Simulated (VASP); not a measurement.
Energy against volume of ZrN (rock salt). Calculation: revPBE GGA, VASP's PBE PAW potentials (set 64) (plane waves; VASP 6.6.1). Settings: 520 eV cut-off, 14×14×14 Γ-centred mesh, first-order Methfessel-Paxton smearing of 0.10 eV, potentials Zr_sv N.

| V (Å³/atom) | E (eV/atom) |
|---|---|
| 11.534 | -9.74540 |
| 11.902 | -9.77418 |
| 12.270 | -9.78345 |
| 12.638 | -9.77609 |

**Question.** Fit these four points and predict the energy of the run at 13.006 Å³/atom.

**Answer.** A cubic in V^(−2/3), the third-order Birch-Murnaghan form, passes through the four points with V0 = 12.28 Å³/atom and B0 = 240 GPa, and gives -9.7545 eV/atom there. The run gave -9.7546 eV/atom, -0.0 meV/atom from the fit; all five points give B0 = 240 GPa.

The compound is ZrN in the rock salt structure. It was relaxed first.
